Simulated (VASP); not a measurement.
# ZrAs (P-6m2) in VASP: single point with PBE+U

Aim: the single point of ZrAs with PBE+U.

Everything below comes from runs of VASP 6.6.1. Logs are shortened: lines on timing, memory, paths and dates and some standing lists are left out, and cuts for length are marked.

### Step 1. The cell of the first run

It takes space group P-6m2 (No. 187, hexagonal). The conventional cell has a = 3.685 Å, b = 3.685 Å, c = 3.536 Å, α = 90.00°, β = 90.00°, γ = 120.00°. Within 3.7 Å of Zr (site symmetry -6m2) lie 6 As at 2.77 Å and 8 Zr at 3.54 to 3.68 Å. As (site symmetry -6m2) has 6 Zr at 2.77 Å and 8 As at 3.54 to 3.68 Å within 3.7 Å.

### Step 2. Single point, PBE+U

Input file INCAR:

```
SYSTEM = ZrAs
PREC = Accurate
ENCUT = 510
EDIFF = 1E-6
ISMEAR = 0
SIGMA = 0.05
LREAL = .FALSE.
LASPH = .TRUE.
NELM = 200
ALGO = Normal
ISIF = 2
LWAVE = .FALSE.
LCHARG = .FALSE.
LMAXMIX = 4
LDAU = .TRUE.
LDAUTYPE = 2
LDAUL = 2 -1
LDAUU = 2 0
LDAUJ = 0 0
LDAUPRINT = 1
GGA = PE
NBANDS = 20
GGA_COMPAT = .FALSE.
```

Input file KPOINTS:

```
regular mesh
0
G
  10 10 10
  0 0 0
```

Input file POSCAR:

```
ZrAs
1.0
    3.6848312681      0.0000000000      0.0000000000
   -1.8424156340      3.1911574869      0.0000000000
    0.0000000000      0.0000000000      3.5357155332
Zr As
1 1
Direct
    0.0000000000      0.0000000000      0.0000000000
    0.6666666667      0.3333333333      0.5000000000
```

Potentials or basis: VASP PAW PBE potentials, release 64 (Zr_sv, As_d).

Command:

```
> cat potpaw_PBE.64/Zr_sv/POTCAR potpaw_PBE.64/As_d/POTCAR > POTCAR
> mpirun -np 1 vasp_std > vasp.out
```

OUTCAR:

```text
SYSTEM = ZrAs
   PREC = Accurate
   ENCUT = 510
   EDIFF = 1E-6
   ISMEAR = 0
   LREAL = .FALSE.
   LASPH = .TRUE.
   NELM = 200
   ISIF = 2
   GGA = PE

 ion  position               nearest neighbor table
   1  0.000  0.000  0.000-   2 2.77   2 2.77   2 2.77   2 2.77   2 2.77   2 2.77
   2  0.667  0.333  0.500-   1 2.77   1 2.77   1 2.77   1 2.77   1 2.77   1 2.77

  LATTYP: Found a hexagonal cell.
 ALAT       =     3.6848312681
 C/A-ratio  =     0.9595325473

  Lattice vectors:

 A1 = (   3.6848312681,   0.0000000000,   0.0000000000)
 A2 = (  -1.8424156340,   3.1911574869,   0.0000000000)
 A3 = (   0.0000000000,   0.0000000000,   3.5357155332)

Analysis of symmetry for initial positions (statically):
=====================================================================
 Subroutine PRICEL returns:
 Original cell was already a primitive cell.

 Routine SETGRP: Setting up the symmetry group for a
 hexagonal supercell.

 Subroutine GETGRP returns: Found 12 space group operations
 (whereof 12 operations were pure point group operations)
 out of a pool of 24 trial point group operations.

The static configuration has the point symmetry D_3h.

Analysis of symmetry for dynamics (positions and initial velocities):
=====================================================================
 Subroutine PRICEL returns:
 Original cell was already a primitive cell.

 Routine SETGRP: Setting up the symmetry group for a
 hexagonal supercell.

 Subroutine GETGRP returns: Found 12 space group operations
 (whereof 12 operations were pure point group operations)
 out of a pool of 24 trial point group operations.

The dynamic configuration has the point symmetry D_3h.

 Subroutine INISYM returns: Found 12 space group operations
 (whereof 12 operations are pure point group operations),
 and found     1 'primitive' translations

----------------------------------------------------------------------------------------

                                     Primitive cell

  volume of cell :      41.5760

  direct lattice vectors                    reciprocal lattice vectors
     3.684831268  0.000000000  0.000000000     0.271382847  0.156682960  0.000000000
    -1.842415634  3.191157487  0.000000000     0.000000000  0.313365919  0.000000000
     0.000000000  0.000000000  3.535715533     0.000000000  0.000000000  0.282828183

  length of vectors
     3.684831268  3.684831268  3.535715533     0.313365919  0.313365919  0.282828183

  position of ions in fractional coordinates (direct lattice)
     0.000000000  0.000000000  0.000000000
     0.666666667  0.333333333  0.500000000

  ion indices of the primitive-cell ions
   primitive index   ion index
                 1           1
                 2           2

----------------------------------------------------------------------------------------

 KPOINTS: regular mesh

Automatic generation of k-mesh.
 Grid dimensions read from file:
 generate k-points for:   10   10   10

 Generating k-lattice:

  Cartesian coordinates                     Fractional coordinates (reciprocal lattice)
     0.027138285  0.015668296  0.000000000     0.100000000  0.000000000  0.000000000
     0.000000000  0.031336592  0.000000000     0.000000000  0.100000000  0.000000000
     0.000000000  0.000000000  0.028282818     0.000000000  0.000000000  0.100000000

  Length of vectors
     0.031336592  0.031336592  0.028282818

  Shift w.r.t. Gamma in fractional coordinates (k-lattice)
     0.000000000  0.000000000  0.000000000

 Subroutine IBZKPT returns following result:
 ===========================================

 Found     84 irreducible k-points:

 Following reciprocal coordinates:
            Coordinates               Weight
  0.000000  0.000000  0.000000      1.000000
  0.100000  0.000000  0.000000      6.000000
  0.200000  0.000000  0.000000      6.000000
  0.300000  0.000000  0.000000      6.000000
  0.400000  0.000000  0.000000      6.000000
  0.500000  0.000000  0.000000      3.000000
[... 16 lines left out ...]
  0.300000  0.100000  0.100000     24.000000
  0.400000  0.100000  0.100000     24.000000
 [... further k-points ...]
   k-points           NKPTS =     84   k-points in BZ     NKDIM =     84   number of bands    NBANDS=     20
   number of dos      NEDOS =    301   number of ions     NIONS =      2
   total plane-waves  NPLWV =  21952
   dimension x,y,z NGX =    28 NGY =   28 NGZ =   28
   dimension x,y,z NGXF=    56 NGYF=   56 NGZF=   56
   ions per type =               1   1
   NGX,Y,Z   is equivalent  to a cutoff of  12.63, 12.63, 13.17 a.u.
   NGXF,Y,Z  is equivalent  to a cutoff of  25.27, 25.27, 26.33 a.u.
 SYSTEM =  ZrAs
   PREC   = accura    normal or accurate (medium, high low for compatibility)
   ISTART =      0    job   : 0-new  1-cont  2-samecut
   ICHARG =      2    charge: 1-file 2-atom 10-const
   ISPIN  =      1    spin polarized calculation?
   LNONCOLLINEAR =      F non collinear calculations
   LSORBIT =      F    spin-orbit coupling
   LASPH  =      T    aspherical Exc in radial PAW
   ENCUT  =  510.0 eV  37.48 Ry    6.12 a.u.   6.79  6.79  6.51*2*pi/ulx,y,z
   NELM   =    200;   NELMIN=  2; NELMDL= -5     # of ELM steps
   EDIFF  = 0.1E-05   stopping-criterion for ELM
   LREAL  =      F    real-space projection
   EDIFFG = 0.1E-04   stopping-criterion for IOM
   NSW    =      0    number of steps for IOM
   IBRION =     -1    ionic relax: 0-MD 1-quasi-New 2-CG
   NFREE  =      0    steps in history (QN), initial steepest desc. (CG)
   ISIF   =      2    stress and relaxation
   ISYM   =      2    0-nonsym 1-usesym 2-fastsym
   POTIM  = 0.5000    time-step for ionic-motion
   TEBEG  =    0.0;   TEEND  =   0.0 temperature during run
   PSTRESS=    0.0 pullay stress
   NELECT =      27.0000    total number of electrons
   NUPDOWN=      -1.0000    fix difference up-down
   EMIN   =  10.00;   EMAX   =-10.00  energy-range for DOS
   EFERMI =   0.00;   METHOD = LEGACY
   ISMEAR =     0;   SIGMA  =   0.05  broadening in eV -4-tet -1-fermi 0-gaus
   EFERMI_NEDOS =   21; number of points for ismear=-14 and -15
   IALGO  =     38    algorithm
   IMIX   =      4    mixing-type and parameters
     AMIX     =   0.40;   BMIX     =  1.00
     AMIX_MAG =   1.60;   BMIX_MAG =  1.00
  volume/ion in A,a.u.               =      20.79       140.28
  Fermi-wavevector in a.u.,A,eV,Ry     =   1.417691  2.679048 27.345654  2.009849
  Thomas-Fermi vector in A             =   2.538895
   LORBIT       =      0    0 simple, 1 ext, 2 COOP (PROOUT), +10 PAW based schemes
 LDA+U is selected, type is set to LDAUTYPE =  2
   angular momentum for each species LDAUL =     2   -1
   U (eV)           for each species LDAUU =   2.0  0.0
   J (eV)           for each species LDAUJ =   0.0  0.0
   GGA     = PE    functional components
   LHFCALC =     F    Hartree Fock is set to
   AEXX    =    0.0000 exact exchange contribution
   IVDW    =     0    specifies the selected vdW correction
   LEPSILON=     F    determine dielectric tensor
   LRPA    =     F    only Hartree local field effects (RPA)
 non-spin polarized calculation
 Gauss-broadening in eV      SIGMA  =   0.05
  energy-cutoff  :      510.00
  volume of cell :       41.58
 maximum number of plane-waves:      1117
 NGX is ok and might be reduce to    28
   NGX = 13   NGY = 13   NGZ = 13

atom =   1  type =  1  l = 2

 onsite density matrix

spin component  1

  0.1375 -0.0000 -0.0000 -0.0000 -0.0000
 -0.0000  0.1687 -0.0000  0.0000 -0.0000
 -0.0000 -0.0000  0.1600  0.0000  0.0000
 -0.0000  0.0000  0.0000  0.1687 -0.0000
 -0.0000 -0.0000  0.0000 -0.0000  0.1375

spin component  2

  0.1375 -0.0000 -0.0000 -0.0000 -0.0000
 -0.0000  0.1687 -0.0000  0.0000 -0.0000
 -0.0000 -0.0000  0.1600  0.0000  0.0000
 -0.0000  0.0000  0.0000  0.1687 -0.0000
 -0.0000 -0.0000  0.0000 -0.0000  0.1375

 occupancies and eigenvectors

  o =  0.1375  v =  0.0063  0.0000 -0.0000  0.0000  1.0000  0.0000  0.0000  0.0000  0.0000  0.0000      0.0000  0.0000  0.0000  0.0000  0.0000  0.0000  0.0000  0.0000  0.0000  0.0000
  o =  0.1375  v =  0.0000  0.0000  0.0000  0.0000  0.0000  0.0063  0.0000 -0.0000  0.0000  1.0000      0.0000  0.0000  0.0000  0.0000  0.0000  0.0000  0.0000  0.0000  0.0000  0.0000
  o =  0.1375  v =  0.0000  0.0000  0.0000  0.0000  0.0000  1.0000  0.0000  0.0000  0.0000 -0.0063      0.0000  0.0000  0.0000  0.0000  0.0000  0.0000  0.0000  0.0000  0.0000  0.0000
  o =  0.1375  v =  1.0000  0.0000  0.0000  0.0000 -0.0063  0.0000  0.0000  0.0000  0.0000  0.0000      0.0000  0.0000  0.0000  0.0000  0.0000  0.0000  0.0000  0.0000  0.0000  0.0000
  o =  0.1600  v =  0.0000  0.0000 -1.0000  0.0000 -0.0000  0.0000  0.0000  0.0000  0.0000  0.0000      0.0000  0.0000  0.0000  0.0000  0.0000  0.0000  0.0000  0.0000  0.0000  0.0000
  o =  0.1600  v =  0.0000  0.0000  0.0000  0.0000  0.0000  0.0000  0.0000 -1.0000  0.0000 -0.0000      0.0000  0.0000  0.0000  0.0000  0.0000  0.0000  0.0000  0.0000  0.0000  0.0000
  o =  0.1687  v = -0.0000 -0.3179 -0.0000  0.9481 -0.0000  0.0000  0.0000  0.0000  0.0000  0.0000      0.0000  0.0000  0.0000  0.0000  0.0000  0.0000  0.0000  0.0000  0.0000  0.0000
  o =  0.1687  v =  0.0000  0.0000  0.0000  0.0000  0.0000 -0.0000 -0.3179 -0.0000  0.9481 -0.0000      0.0000  0.0000  0.0000  0.0000  0.0000  0.0000  0.0000  0.0000  0.0000  0.0000
  o =  0.1687  v =  0.0000  0.0000  0.0000  0.0000  0.0000 -0.0000  0.9481  0.0000  0.3179 -0.0000      0.0000  0.0000  0.0000  0.0000  0.0000  0.0000  0.0000  0.0000  0.0000  0.0000
  o =  0.1687  v = -0.0000  0.9481  0.0000  0.3179 -0.0000  0.0000  0.0000  0.0000  0.0000  0.0000      0.0000  0.0000  0.0000  0.0000  0.0000  0.0000  0.0000  0.0000  0.0000  0.0000

 number of electron      26.9999994 magnetization

 Free energy of the ion-electron system (eV)
  ---------------------------------------------------
  ext. energy  EPLUGINS =         0.00000000
  ---------------------------------------------------
  free energy    TOTEN  =       -13.86222917 eV

  energy without entropy =      -13.85843988  energy(sigma->0) =      -13.86033452

 E-fermi :   7.0086     XC(G=0): -11.2461

 val. band max:        7.0072982540   @ k =   0.2000   0.1000   0.2000
 cond. band min:       7.0123510162   @ k =   0.0000   0.0000   0.0000
 fundamental gap:      0.0050527622
 Fermi energy:         7.0085761217

 k-point     1 :       0.0000    0.0000    0.0000
  band No.  band energies     occupation
      1     -42.4905      2.00000
      2     -27.8302      2.00000
      3     -27.8302      2.00000
      4     -27.8241      2.00000
      5     -27.8127      2.00000
      6     -27.8127      2.00000
[... 12 lines left out ...]
     19      11.4887      0.00000
     20      15.3408      0.00000

 k-point     2 :       0.1000    0.0000    0.0000
  band No.  band energies     occupation
      1     -42.4888      2.00000
      2     -27.8306      2.00000
      3     -27.8302      2.00000
      4     -27.8240      2.00000
      5     -27.8125      2.00000
      6     -27.8122      2.00000
[... 12 lines left out ...]
     19      11.5126      0.00000
     20      15.2284      0.00000

 k-point     3 :       0.2000    0.0000    0.0000
  band No.  band energies     occupation
      1     -42.4846      2.00000
      2     -27.8316      2.00000
      3     -27.8304      2.00000
      4     -27.8237      2.00000
      5     -27.8120      2.00000
      6     -27.8110      2.00000
[... 12 lines left out ...]
     19      12.5106      0.00000
     20      15.3976      0.00000

 k-point     4 :       0.3000    0.0000    0.0000
  band No.  band energies     occupation
      1     -42.4793      2.00000
      2     -27.8329      2.00000
      3     -27.8305      2.00000
      4     -27.8233      2.00000
      5     -27.8113      2.00000
      6     -27.8095      2.00000
[... 12 lines left out ...]
     19      13.0118      0.00000
     20      16.3553      0.00000

 k-point     5 :       0.4000    0.0000    0.0000
  band No.  band energies     occupation
      1     -42.4751      2.00000
      2     -27.8339      2.00000
      3     -27.8306      2.00000
      4     -27.8230      2.00000
      5     -27.8107      2.00000
      6     -27.8083      2.00000
[... 12 lines left out ...]
     19      12.7476      0.00000
     20      15.4458      0.00000
[... 353 lines left out ...]
      6     -27.8113      2.00000
[... 12 lines left out ...]
     19      12.7237      0.00000
     20      15.1824      0.00000

 k-point    22 :       0.2000    0.1000    0.1000
  band No.  band energies     occupation
      1     -42.4798      2.00000
      2     -27.8325      2.00000
      3     -27.8309      2.00000
      4     -27.8227      2.00000
      5     -27.8115      2.00000
      6     -27.8100      2.00000
[... 12 lines left out ...]
     19      13.7986      0.00000
     20      15.4195      0.00000

 k-point    23 :       0.3000    0.1000    0.1000
  band No.  band energies     occupation
      1     -42.4750      2.00000
      2     -27.8334      2.00000
      3     -27.8311      2.00000
      4     -27.8223      2.00000
      5     -27.8109      2.00000
      6     -27.8087      2.00000
[... 12 lines left out ...]
     19      14.1146      0.00000
     20      15.5956      0.00000

 k-point    24 :       0.4000    0.1000    0.1000
  band No.  band energies     occupation
      1     -42.4721      2.00000
      2     -27.8341      2.00000
      3     -27.8313      2.00000
      4     -27.8221      2.00000
      5     -27.8105      2.00000
      6     -27.8080      2.00000
[... 12 lines left out ...]
     19      13.7987      0.00000
     20      15.4403      0.00000

 [... further k-points ...]
[... 5 lines left out ...]
  --------------------------------------------------------------------------------------
  -------------------------------------------------------------------------------------
  Total        0.6662148      0.6662148      0.9304099      0.0000000      0.0000000     -0.0000000
  in kB       25.6732999     25.6733000     35.8543426      0.0000000      0.0000000     -0.0000000
  external PRESSURE =      29.0669808 kB  Pullay stress =       0.0000000 kB

 VOLUME and BASIS-vectors are now :
 -----------------------------------------------------------------------------
  energy-cutoff  :      510.00
  volume of cell :       41.58
      direct lattice vectors                 reciprocal lattice vectors
     3.684831268  0.000000000  0.000000000     0.271382847  0.156682960  0.000000000
    -1.842415634  3.191157487  0.000000000     0.000000000  0.313365919  0.000000000
     0.000000000  0.000000000  3.535715533     0.000000000  0.000000000  0.282828183

 POSITION                                       TOTAL-FORCE (eV/Angst)
 -----------------------------------------------------------------------------------
      0.00000      0.00000      0.00000         0.000000     -0.000000      0.000000
      1.84242      1.06372      1.76786        -0.000000      0.000000      0.000000
 -----------------------------------------------------------------------------------
    total drift:                               -0.000001      0.000001      0.000000

  FREE ENERGIE OF THE ION-ELECTRON SYSTEM (eV)
  ---------------------------------------------------
  free  energy   TOTEN  =       -13.8622291668 eV

  energy  without entropy=      -13.8584398785  energy(sigma->0) =      -13.86033452
```

Wall time 38 s (1 thread of AMD EPYC 7R13 (Zen 3), shared host); peak memory 0.17 GiB.

What came out:

| Item | Value |
| --- | --- |
| Free energy | -13.8622 eV |
| Pressure | 2.9 GPa |
| Band gap on the k mesh | zero (an odd number of electrons rules out a gap without spin polarisation) |

Eigenvalues of the final occupation matrices:
```tsv
site	spin	trace	eigenvalues
site 1 d	1	0.77	0.14 0.14 0.16 0.17 0.17
site 1 d	2	0.77	0.14 0.14 0.16 0.17 0.17
```

Caveat: an odd number of electrons without spin polarisation forces a metal; a magnetic or distorted state may lie lower; U without spin polarisation on a metal has little footing; the U is typed as a test and isn't derived for this compound.
